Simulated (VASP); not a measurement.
Level of theory: PBEsol GGA, VASP's PBE PAW potentials (set 64) (plane waves; VASP).

VASP ran on this input.

KPOINTS:
```
K-points
0
G
  15 15 15
```

INCAR:
```
SYSTEM = Ru
PREC = Accurate
ENCUT = 400
EDIFF = 1E-6
NELM = 100
ALGO = Normal
LREAL = .FALSE.
LASPH = .TRUE.
ISMEAR = 1
SIGMA = 0.1
GGA = PS
LMAXMIX = 4
LWAVE = .FALSE.
LCHARG = .FALSE.
IBRION = 2
ISIF = 3
NSW = 60
EDIFFG = -0.01
```

### POSCAR
```
Ru
1
    0.0000000000     1.8829177570     1.8829177570
    1.8829177570     0.0000000000     1.8829177570
    1.8829177570     1.8829177570    -0.0000000000
Ru
1
Direct
  0.0000000000   0.0000000000   0.0000000000
```

POTCAR, in this order: Ru_pv (PBE.64 set). Program: vasp_std.

Output

### OSZICAR
```
       N       E                     dE             d eps       ncg     rms          rms(c)
DAV:   1     0.826244598042E+02    0.82624E+02   -0.76372E+03  2665   0.111E+03
DAV:   2    -0.988438928261E+01   -0.92509E+02   -0.89119E+02  2724   0.315E+02
DAV:   3    -0.108414803960E+02   -0.95709E+00   -0.95097E+00  3165   0.363E+01
DAV:   4    -0.108446570017E+02   -0.31766E-02   -0.31749E-02  2894   0.226E+00
DAV:   5    -0.108446772985E+02   -0.20297E-04   -0.20293E-04  3124   0.163E-01    0.142E+01
DAV:   6    -0.101152382072E+02    0.72944E+00   -0.16238E+00  2928   0.166E+01    0.366E+00
DAV:   7    -0.100620953189E+02    0.53143E-01   -0.16874E-01  3003   0.454E+00    0.791E-01
DAV:   8    -0.100571333931E+02    0.49619E-02   -0.50722E-03  2838   0.108E+00    0.370E-01
DAV:   9    -0.100565521631E+02    0.58123E-03   -0.33801E-04  3018   0.264E-01    0.223E-02
DAV:  10    -0.100565623355E+02   -0.10172E-04   -0.60360E-06  2868   0.315E-02    0.547E-03
DAV:  11    -0.100565618512E+02    0.48429E-06   -0.12500E-07  1653   0.497E-03
   1 F= -.10056562E+02 E0= -.10056371E+02  d E =-.100566E+02
       N       E                     dE             d eps       ncg     rms          rms(c)
DAV:   1    -0.100587250385E+02   -0.21627E-02   -0.43241E-02  2691   0.310E+00    0.422E-01
DAV:   2    -0.100565006480E+02    0.22244E-02   -0.55940E-03  2706   0.986E-01    0.603E-02
DAV:   3    -0.100564679132E+02    0.32735E-04   -0.21915E-04  2949   0.185E-01    0.402E-02
DAV:   4    -0.100564929032E+02   -0.24990E-04   -0.17371E-05  2916   0.464E-02    0.462E-03
DAV:   5    -0.100564927735E+02    0.12971E-06   -0.25756E-07  1608   0.716E-03
   2 F= -.10056493E+02 E0= -.10056303E+02  d E =0.690777E-04
       N       E                     dE             d eps       ncg     rms          rms(c)
DAV:   1    -0.100578507741E+02   -0.13579E-02   -0.24917E-02  2688   0.236E+00    0.314E-01
DAV:   2    -0.100565884383E+02    0.12623E-02   -0.31817E-03  2703   0.742E-01    0.471E-02
DAV:   3    -0.100565636233E+02    0.24815E-04   -0.13797E-04  2940   0.147E-01    0.299E-02
DAV:   4    -0.100565710610E+02   -0.74378E-05   -0.10930E-05  2913   0.378E-02    0.415E-03
DAV:   5    -0.100565711971E+02   -0.13609E-06   -0.35892E-07  1482   0.852E-03
   3 F= -.10056571E+02 E0= -.10056380E+02  d E =-.934593E-05
```

### OUTCAR
```
------------------------ aborting loop because EDIFF is reached ----------------------------------------
  FORCE on cell =-STRESS in cart. coord.  units (eV):
  Direction    XX          YY          ZZ          XY          YZ          ZX
  --------------------------------------------------------------------------------------
  Total       -0.0013799     -0.0013799     -0.0013799      0.0000000     -0.0000000     -0.0000000
  in kB       -0.1657152     -0.1657152     -0.1657152      0.0000000     -0.0000000     -0.0000000
  external PRESSURE =      -0.1657152 kB  Pullay stress =       0.0000000 kB
  volume of cell :       13.34
      direct lattice vectors                 reciprocal lattice vectors
     0.000000000  1.882444664  1.882444664    -0.265612057  0.265612057  0.265612057
     1.882444664 -0.000000000  1.882444664     0.265612057 -0.265612057  0.265612057
     1.882444664  1.882444664  0.000000000     0.265612057  0.265612057 -0.265612057
 POSITION                                       TOTAL-FORCE (eV/Angst)
 -----------------------------------------------------------------------------------
      0.00000      0.00000      0.00000         0.000000     -0.000000     -0.000000
 -----------------------------------------------------------------------------------
    total drift:                                0.000000     -0.000000      0.000000
  FREE ENERGIE OF THE ION-ELECTRON SYSTEM (eV)
  ---------------------------------------------------
  free  energy   TOTEN  =       -10.0565711971 eV

  energy  without entropy=      -10.0559988466  energy(sigma->0) =      -10.05638041

 reached required accuracy - stopping structural energy minimisation
```
(Selected blocks of OUTCAR.)

File CONTCAR:
```
Ru
   1.00000000000000
     0.0000000000000000    1.8824446640568944    1.8824446640568944
     1.8824446640568944   -0.0000000000000000    1.8824446640568944
     1.8824446640568944    1.8824446640568944    0.0000000000000000
  Ru
     1
Direct
     0.0000000000000000    0.0000000000000000    0.0000000000000000
```

**OUTCAR**
```
 val. band max:       12.8831704733   @ k =   0.0667   0.0667   0.0000

 cond. band min:      12.9132715728   @ k =  -0.2667   0.2667   0.0000


 Fermi energy:        12.8951553915

 k-point     1 :       0.0000    0.0000    0.0000
  band No.  band energies     occupation
      1     -29.4413      2.00000
      2     -29.4413      2.00000
      3     -29.4413      2.00000
      4       4.8449      2.00000
      5      10.2751      2.00000
      6      10.2751      2.00000
      7      10.2751      2.00000
      8      12.8114      1.99821
      9      12.8114      1.99821
     10      23.3193      0.00000
     11      27.9400      0.00000

 k-point     2 :       0.0667    0.0000    0.0000
  band No.  band energies     occupation
      1     -29.4932      2.00000
      2     -29.4480      2.00000
      3     -29.4480      2.00000
      4       5.0385      2.00000
      5      10.1728      2.00000
      6      10.3569      2.00000
      7      10.3569      2.00000
      8      12.7582      2.06564
      9      12.7582      2.06564
     10      23.3193      0.00000
     11      28.2691      0.00000

 k-point     3 :       0.1333    0.0000    0.0000
  band No.  band energies     occupation
      1     -29.6379      2.00000
      2     -29.4668      2.00000
      3     -29.4668      2.00000
      4       5.5763      2.00000
      5       9.9406      2.00000
      6      10.5543      2.00000
      7      10.5543      2.00000
      8      12.6628      2.00491
      9      12.6628      2.00491
     10      23.3193      0.00000
     11      29.1256      0.00000

 k-point     4 :       0.2000    0.0000    0.0000
  band No.  band energies     occupation
      1     -29.8474      2.00000
      2     -29.4941      2.00000
      3     -29.4941      2.00000
      4       6.2894      2.00000
      5       9.8113      2.00000
      6      10.7076      2.00000
      7      10.7076      2.00000
      8      12.7177      2.03083
      9      12.7177      2.03083
...
```

The structure comes from a measured Ru entry (Fm-3m) of the Crystallography Open Database, whose conditions weren't checked. This run relaxes it. Symmetry was kept, so distortions that lower it aren't found. The start is the result of an earlier pass.
